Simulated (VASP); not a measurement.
Computed with PBEsol GGA, VASP's PBE PAW potentials (set 64) (plane waves; VASP).

Input for VASP

File KPOINTS:
```
k-points along high-symmetry lines
10
Line-mode
Reciprocal
  0.000000   0.000000   0.000000 ! GAMMA
  0.000000   0.500000   0.000000 ! M

  0.000000   0.500000   0.000000 ! M
 -0.333333   0.666667   0.000000 ! K

 -0.333333   0.666667   0.000000 ! K
  0.000000   0.000000   0.000000 ! GAMMA

  0.000000   0.000000   0.000000 ! GAMMA
  0.000000   0.000000   0.500000 ! A

  0.000000   0.000000   0.500000 ! A
  0.000000   0.500000   0.500000 ! L

  0.000000   0.500000   0.500000 ! L
 -0.333333   0.666667   0.500000 ! H

 -0.333333   0.666667   0.500000 ! H
  0.000000   0.000000   0.500000 ! A

  0.000000   0.500000   0.500000 ! L
  0.000000   0.500000   0.000000 ! M

 -0.333333   0.666667   0.500000 ! H
 -0.333333   0.666667   0.000000 ! K
```

### POSCAR
```
Er
3.5246070
  0.5000000614  -0.8660253897   0.0000000000
  0.5000000614   0.8660253897   0.0000000000
  0.0000000000   0.0000000000   1.5373886599
Er
2
Cart
  0.5000000614   0.2886757072   0.3843471650
  0.5000000614  -0.2886757072   1.1530414949
```

**INCAR**
```
ALGO = Normal
EDIFF = 1E-7
ENCUT = 400
GGA = PS
ICHARG = 11
ISMEAR = 0
LASPH = T
LCHARG = F
LMAXMIX = 6
LORBIT = 11
LREAL = F
LWAVE = F
NELM = 100
PREC = Accurate
SIGMA = 0.05
SYSTEM = Er
```

POTCAR, in this order: Er_3 (PBE.64 set). Program: vasp_std. Read from the step before: CHGCAR.

The run wrote:

**OSZICAR**
```
       N       E                     dE             d eps       ncg     rms          rms(c)
DAV:   1     0.394111222894E+02    0.39411E+02   -0.78601E+03  3983   0.118E+03
DAV:   2    -0.780616295722E+01   -0.47217E+02   -0.45604E+02  3918   0.492E+02
DAV:   3    -0.100294174401E+02   -0.22233E+01   -0.20608E+01  4102   0.569E+01
DAV:   4    -0.101543716555E+02   -0.12495E+00   -0.12270E+00  4096   0.107E+01
DAV:   5    -0.101615747829E+02   -0.72031E-02   -0.69663E-02  4064   0.212E+00
DAV:   6    -0.101618273433E+02   -0.25256E-03   -0.25206E-03  3943   0.423E-01
DAV:   7    -0.101618404153E+02   -0.13072E-04   -0.13070E-04  4002   0.104E-01
DAV:   8    -0.101618411707E+02   -0.75537E-06   -0.75523E-06  3415   0.229E-02
DAV:   9    -0.101618412261E+02   -0.55373E-07   -0.55464E-07  2870   0.746E-03
   1 F= -.10161841E+02 E0= -.10159366E+02  d E =-.495079E-02
```

### OUTCAR
```
 val. band max:        3.1064989298   @ k =   0.0000   0.3889   0.0000

 cond. band min:       3.1978028457   @ k =   0.0000   0.5000   0.5000



 k-point     1 :       0.0000    0.0000    0.0000
  band No.  band energies     occupation
      1     -21.8232      2.00000
      2     -21.2195      2.00000
      3     -21.2195      2.00000
      4     -21.0925      2.00000
      5     -21.0925      2.00000
      6     -21.0287      2.00000
      7      -2.5109      2.00000
      8       0.7696      2.00000
      9       4.4444      0.00000
     10       5.0376      0.00000
     11       5.0387      0.00000
     12       5.6481      0.00000
     13       5.8744      0.00000

 k-point     2 :       0.0000    0.0556    0.0000
  band No.  band energies     occupation
      1     -21.8161      2.00000
      2     -21.2330      2.00000
      3     -21.2243      2.00000
      4     -21.1070      2.00000
      5     -21.0940      2.00000
      6     -21.0323      2.00000
      7      -2.4333      2.00000
      8       0.8448      2.00000
      9       4.3499      0.00000
     10       4.8194      0.00000
     11       5.1139      0.00000
     12       5.7646      0.00000
     13       5.9183      0.00000

 k-point     3 :       0.0000    0.1111    0.0000
  band No.  band energies     occupation
      1     -21.7954      2.00000
      2     -21.2719      2.00000
      3     -21.2381      2.00000
      4     -21.1485      2.00000
      5     -21.0986      2.00000
      6     -21.0434      2.00000
      7      -2.2055      2.00000
      8       1.0608      2.00000
      9       4.0882      0.00000
     10       4.4085      0.00000
     11       5.3419      0.00000
     12       5.4924      0.00000
     13       6.0506      0.00000

 k-point     4 :       0.0000    0.1667    0.0000
  band No.  band energies     occupation
      1     -21.7621      2.00000
      2     -21.3318      2.00000
      3     -21.2586      2.00000
      4     -21.2105      2.00000
...
```

The 4f electrons are frozen in the core of the lanthanide potential, so 4f levels and their magnetism are missing. Er is a metal: bands cross the Fermi level along this path, so the "val. band max" and "cond. band min" lines don't bound a real gap. The density is held fixed in this step, so its total energy and stress have no physical meaning.

The compound is Er in the hcp structure. It was relaxed first.
